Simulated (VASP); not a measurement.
OSZICAR of a VASP run on ZrS2 (1T layered):

### OSZICAR
```
       N       E                     dE             d eps       ncg     rms          rms(c)
DAV:   1     0.183369996184E+03    0.18337E+03   -0.12413E+04   896   0.140E+03
DAV:   2    -0.898244494197E+01   -0.19235E+03   -0.18899E+03  1192   0.319E+02
DAV:   3    -0.185142204433E+02   -0.95318E+01   -0.95197E+01  1632   0.679E+01
DAV:   4    -0.186703570357E+02   -0.15614E+00   -0.15611E+00  1208   0.801E+00
DAV:   5    -0.186747654442E+02   -0.44084E-02   -0.44083E-02  1480   0.107E+00    0.177E+01
DAV:   6    -0.166986033549E+02    0.19762E+01   -0.83918E+00  1072   0.163E+01    0.877E+00
DAV:   7    -0.166407594330E+02    0.57844E-01   -0.64751E-01  1360   0.483E+00    0.397E+00
DAV:   8    -0.166460555171E+02   -0.52961E-02   -0.79012E-02  1264   0.195E+00    0.801E-01
DAV:   9    -0.166460645030E+02   -0.89859E-05   -0.10449E-02  1192   0.727E-01    0.435E-01
DAV:  10    -0.166462610659E+02   -0.19656E-03   -0.17282E-03  1320   0.317E-01    0.191E-01
DAV:  11    -0.166462132640E+02    0.47802E-04   -0.17064E-04  1232   0.989E-02    0.473E-02
DAV:  12    -0.166462259300E+02   -0.12666E-04   -0.36070E-05  1112   0.439E-02    0.227E-02
DAV:  13    -0.166462249815E+02    0.94852E-06   -0.27694E-06  1328   0.900E-03    0.120E-02
DAV:  14    -0.166462247969E+02    0.18464E-06   -0.63397E-07  1224   0.433E-03    0.170E-03
DAV:  15    -0.166462248092E+02   -0.12386E-07   -0.35770E-08   752   0.126E-03
   1 F= -.16646225E+02 E0= -.16646225E+02  d E =-.166462E+02
       N       E                     dE             d eps       ncg     rms          rms(c)
DAV:   1    -0.166550147459E+02   -0.87899E-02   -0.86978E-01   896   0.492E+00    0.642E-01
DAV:   2    -0.166566436485E+02   -0.16289E-02   -0.35196E-02  1048   0.117E+00    0.289E-01
DAV:   3    -0.166564686554E+02    0.17499E-03   -0.87048E-04  1432   0.195E-01    0.178E-01
DAV:   4    -0.166564184224E+02    0.50233E-04   -0.54372E-04  1072   0.141E-01    0.283E-02
DAV:   5    -0.166564133405E+02    0.50819E-05   -0.54070E-05  1080   0.482E-02    0.224E-02
DAV:   6    -0.166564119710E+02    0.13695E-05   -0.14743E-05  1088   0.225E-02    0.106E-02
DAV:   7    -0.166564116606E+02    0.31034E-06   -0.21313E-06  1144   0.920E-03    0.337E-03
DAV:   8    -0.166564116545E+02    0.61257E-08   -0.41340E-08   600   0.157E-03
   2 F= -.16656412E+02 E0= -.16656412E+02  d E =-.101868E-01
       N       E                     dE             d eps       ncg     rms          rms(c)
DAV:   1    -0.166579652838E+02   -0.15536E-02   -0.59787E-01   896   0.408E+00    0.536E-01
DAV:   2    -0.166591248018E+02   -0.11595E-02   -0.24445E-02  1064   0.971E-01    0.236E-01
DAV:   3    -0.166590064643E+02    0.11834E-03   -0.58251E-04  1408   0.160E-01    0.145E-01
DAV:   4    -0.166589706415E+02    0.35823E-04   -0.38768E-04  1072   0.119E-01    0.235E-02
DAV:   5    -0.166589669560E+02    0.36855E-05   -0.38894E-05  1040   0.407E-02    0.182E-02
DAV:   6    -0.166589658853E+02    0.10707E-05   -0.11290E-05  1088   0.195E-02    0.879E-03
DAV:   7    -0.166589656420E+02    0.24330E-06   -0.15534E-06  1128   0.790E-03    0.265E-03
DAV:   8    -0.166589656406E+02    0.14445E-08   -0.32187E-08   552   0.136E-03
   3 F= -.16658966E+02 E0= -.16658966E+02  d E =-.127408E-01
       N       E                     dE             d eps       ncg     rms          rms(c)
DAV:   1    -0.166637132500E+02   -0.47476E-02   -0.22127E-01   896   0.376E+00    0.379E-01
DAV:   2    -0.166605808127E+02    0.31324E-02   -0.14138E-02  1072   0.785E-01    0.197E-01
DAV:   3    -0.166601142629E+02    0.46655E-03   -0.10979E-03  1224   0.227E-01    0.807E-02
DAV:   4    -0.166599850995E+02    0.12916E-03   -0.29985E-04  1216   0.126E-01    0.270E-02
DAV:   5    -0.166599801997E+02    0.48998E-05   -0.35095E-05  1168   0.394E-02    0.112E-02
DAV:   6    -0.166599801479E+02    0.51832E-07   -0.36228E-06  1168   0.122E-02    0.521E-03
DAV:   7    -0.166599802627E+02   -0.11480E-06   -0.80812E-07  1120   0.575E-03    0.189E-03
DAV:   8    -0.166599802903E+02   -0.27582E-07   -0.30591E-08   528   0.161E-03
   4 F= -.16659980E+02 E0= -.16659980E+02  d E =-.101465E-02
       N       E                     dE             d eps       ncg     rms          rms(c)
DAV:   1    -0.166621848976E+02   -0.22046E-02   -0.12285E-01   896   0.280E+00    0.282E-01
DAV:   2    -0.166604545836E+02    0.17303E-02   -0.78052E-03  1072   0.584E-01    0.147E-01
DAV:   3    -0.166601952916E+02    0.25929E-03   -0.61004E-04  1232   0.169E-01    0.601E-02
DAV:   4    -0.166601238554E+02    0.71436E-04   -0.16567E-04  1216   0.940E-02    0.200E-02
DAV:   5    -0.166601212153E+02    0.26401E-05   -0.19394E-05  1184   0.292E-02    0.834E-03
DAV:   6    -0.166601211833E+02    0.31995E-07   -0.19954E-06  1168   0.902E-03    0.387E-03
DAV:   7    -0.166601212459E+02   -0.62656E-07   -0.44378E-07  1024   0.428E-03
   5 F= -.16660121E+02 E0= -.16660121E+02  d E =-.115561E-02
```

Problem. Which electronic solver shows in the log?

Solution. It is blocked Davidson (ALGO = Normal, or the opening steps of other solvers). The INCAR had ALGO = Normal.

Problem. Can the final energy be trusted as converged?

Solution. Self-consistency was reached. It stopped with EDIFF = 1E-7, NELM = 100, NSW = 30 and EDIFFG = -0.01 after 5 ionic steps (rev-vdW-DF2, plane waves, VASP's PBE PAW potentials (set 64)).

The compound is ZrS2 in the 1T layered structure. This cell is one point of a volume scan, at 0.97 of the reference volume. Symmetry was kept, so distortions that lower it aren't found.
